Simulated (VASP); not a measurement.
VASP runs on InPd (space group Pm-3m) share one base input (PBE GGA, plane waves, VASP's PBE PAW potentials (set 64)) and change the settings named in each case.

**KPOINTS**
```
Regular mesh
0
Gamma
 13 13 13
0 0 0
```

**POSCAR**
```
InPd
1
    3.2980550000     0.0000000000     0.0000000000
    0.0000000000     3.2980550000     0.0000000000
    0.0000000000     0.0000000000     3.2980550000
In Pd
1 1
Direct
  0.0000000000   0.0000000000   0.0000000000
  0.5000000000   0.5000000000   0.5000000000
```

INCAR:
```
# general
SYSTEM  = InPd
PREC    = Accurate
ENCUT   = 300
LREAL   = .FALSE.
LASPH   = .TRUE.

# electronic loop
EDIFF   = 1E-6
NELM    = 100
ALGO    = Normal
LMAXMIX = 4

# smearing
ISMEAR  = 0
SIGMA   = 0.2

# functional
GGA     = PE

# ions
ISIF    = 2

# output
LWAVE   = .FALSE.
LCHARG  = .FALSE.
```

POTCAR, in this order: In_d Pd (PBE.64 set). Program: vasp_std.

```tsv
change	E(σ→0) (eV/atom)	pressure (GPa)	−TS (eV)
base run	-4.3748	0.44	-0.0162
GGA removed, POTCAR In_d Pd (LDA.64 set)	-5.3647	…	…
GGA_COMPAT = .FALSE., LNONCOLLINEAR = .TRUE., LSORBIT = .TRUE., MAGMOM = 0.0 0.0 0.0 0.0 0.0 0.0, program vasp_ncl	-4.4078	0.38	-0.0163
KPOINTS 6×6×6 Γ-centred mesh	-4.3605	0.57	-0.0202
```

Q: Some entries are withheld; supply them.

A: 
- GGA removed, POTCAR In_d Pd (LDA.64 set), pressure (GPa): -9.36
- GGA removed, POTCAR In_d Pd (LDA.64 set), −TS (eV): -0.0164

Energies of different potentials or functionals have different zeros.  Unless said otherwise, spin-orbit coupling is left out, though it shifts the bands of the heavy elements here. At 300 eV the pressure can carry a Pulay error.

Left out are runs that ran out of time, are held back, or changed the cell or the kind of run, fixed moments of cells without a moment, rows past the twelfth, gaps on odd meshes, pressures of charged cells and columns that move by less than the noise.

The structure comes from a computed database's InPd entry; how it stands against other phases isn't given here. The cell was not relaxed at this level, its lattice was scaled by up to 2.5 %.
